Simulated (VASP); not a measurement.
Method: PBE GGA, VASP's PBE PAW potentials (set 64) (plane waves; VASP 6.6.1).

The input files of a VASP run:

### POSCAR
```
In
3.3774070
 -0.4811383407   0.4811383407   0.7328107036
  0.4811383407  -0.4811383407   0.7328107036
  0.4811383407   0.4811383407  -0.7328107036
In
1
direct
  0.0000000000   0.0000000000   0.0000000000
```

INCAR:
```
LCHARG=.FALSE.
NELM=100
SYSTEM=In
GGA=PE   ! PBE
ISIF=2   ! forces and stress, cell fixed
ISMEAR=-1   ! Fermi-Dirac
SIGMA=0.1
EDIFF=1E-6
LWAVE=.FALSE.
PREC=Accurate
LMAXMIX=4   ! l cut-off of mixed one-centre charges
ALGO=Normal   ! blocked Davidson
LASPH=.TRUE.   ! aspherical one-centre terms
LREAL=.FALSE.   ! projection in real space or not
ENCUT=300   ! plane-wave cut-off (eV)
```

KPOINTS:
```
Automatic mesh
0
Gamma
2 2 3
0 0 0
```

POTCAR, in this order: In_d (PBE.64 set). Program: vasp_std.

Output

OSZICAR:
```
       N       E                     dE             d eps       ncg     rms          rms(c)
DAV:   1     0.523217170964E+02    0.52322E+02   -0.46565E+03   120   0.113E+03
DAV:   2    -0.122539730154E+01   -0.53547E+02   -0.52702E+02   126   0.222E+02
DAV:   3    -0.295523386691E+01   -0.17298E+01   -0.17252E+01   134   0.498E+01
DAV:   4    -0.299524275544E+01   -0.40009E-01   -0.40006E-01   188   0.754E+00
DAV:   5    -0.299540963689E+01   -0.16688E-03   -0.16688E-03   136   0.464E-01    0.223E+00
DAV:   6    -0.297457755083E+01    0.20832E-01   -0.35733E-02   134   0.400E+00    0.114E+00
DAV:   7    -0.296941145234E+01    0.51661E-02   -0.12679E-02   142   0.222E+00    0.240E-01
DAV:   8    -0.296903619950E+01    0.37525E-03   -0.64938E-04   136   0.515E-01    0.364E-02
DAV:   9    -0.296904251647E+01   -0.63170E-05   -0.13723E-05   156   0.440E-02    0.104E-02
DAV:  10    -0.296904228767E+01    0.22879E-06   -0.90960E-07    80   0.179E-02
   1 F= -.29690423E+01 E0= -.29502962E+01  d E =-.374922E-01
```

File OUTCAR:
```
------------------------ aborting loop because EDIFF is reached ----------------------------------------
  FORCE on cell =-STRESS in cart. coord.  units (eV):
  Direction    XX          YY          ZZ          XY          YZ          ZX
  --------------------------------------------------------------------------------------
  Total       -0.9702316     -0.9702316      2.3065691      0.0000000      0.0000000     -0.0000000
  in kB      -59.4626272    -59.4626272    141.3627981      0.0000000      0.0000000     -0.0000000
  external PRESSURE =       7.4791812 kB  Pullay stress =       0.0000000 kB
  volume of cell :       26.14
      direct lattice vectors                 reciprocal lattice vectors
    -1.625000000  1.625000000  2.475000000     0.000000000  0.307692308  0.202020202
     1.625000000 -1.625000000  2.475000000     0.307692308  0.000000000  0.202020202
     1.625000000  1.625000000 -2.475000000     0.307692308  0.307692308  0.000000000
 POSITION                                       TOTAL-FORCE (eV/Angst)
 -----------------------------------------------------------------------------------
      0.00000      0.00000      0.00000         0.000000     -0.000000      0.000000
 -----------------------------------------------------------------------------------
    total drift:                                0.000000     -0.000000     -0.000000
  FREE ENERGIE OF THE ION-ELECTRON SYSTEM (eV)
  ---------------------------------------------------
  free  energy   TOTEN  =        -2.9690422877 eV

  energy  without entropy=       -2.9315500961  energy(sigma->0) =       -2.95029619
```
(Selected blocks of OUTCAR.)

File OUTCAR:
```
 val. band max:        5.8996846049   @ k =   0.5000   0.5000   0.0000

 cond. band min:       7.2397098746   @ k =   0.5000  -0.0000   0.3333


 Fermi energy:         7.1298504020

 k-point     1 :       0.0000    0.0000    0.0000
  band No.  band energies     occupation
      1      -7.1668      2.00000
      2      -7.0112      2.00000
      3      -7.0112      2.00000
      4      -6.9198      2.00000
      5      -6.8695      2.00000
      6      -2.0133      2.00000
      7      18.0640      0.00000
      8      18.0640      0.00000
      9      18.2950      0.00000
     10      19.1206      0.00000

 k-point     2 :       0.5000    0.0000    0.0000
  band No.  band energies     occupation
      1      -7.1362      2.00000
      2      -7.0892      2.00000
      3      -7.0231      2.00000
      4      -6.7538      2.00000
      5      -6.7096      2.00000
      6       3.2342      2.00000
      7       4.1592      2.00000
      8      15.0689      0.00000
      9      16.7063      0.00000
     10      18.6528      0.00000

 k-point     3 :       0.5000    0.5000    0.0000
  band No.  band energies     occupation
      1      -7.2509      2.00000
      2      -7.2095      2.00000
      3      -6.7344      2.00000
      4      -6.7186      2.00000
      5      -6.6770      2.00000
      6       5.5744      2.00000
      7       5.8997      1.99999
      8      11.0340      0.00000
      9      11.5177      0.00000
     10      14.5485      0.00000

 k-point     4 :       0.0000    0.0000    0.3333
  band No.  band energies     occupation
      1      -7.1914      2.00000
      2      -7.1137      2.00000
      3      -6.8087      2.00000
      4      -6.7977      2.00000
      5      -6.7785      2.00000
      6       1.4482      2.00000
      7      11.3506      0.00000
      8      12.0990      0.00000
      9      12.5200      0.00000
     10      15.3191      0.00000

 k-point     5 :       0.5000   -0.0000    0.3333
...
```

At this cut-off the stress carries a Pulay error, which pulls relaxed volumes low.  Unless said otherwise, spin-orbit coupling is left out, though it shifts the bands of the heavy elements here.

The structure is a typed In crystal. The cell was not relaxed at this level. The k-mesh is coarse (spacing up to 1.16 per Å, 2π included), too coarse for a metal, so the energy, stress and Fermi level shouldn't be taken as converged. Indium is a metal: the space between the printed band edges comes from the few k-points and is no real gap. The run is one of a series of settings (KPOINTS 2×2×3 Γ-centred mesh against the base run), some of them coarse on purpose.
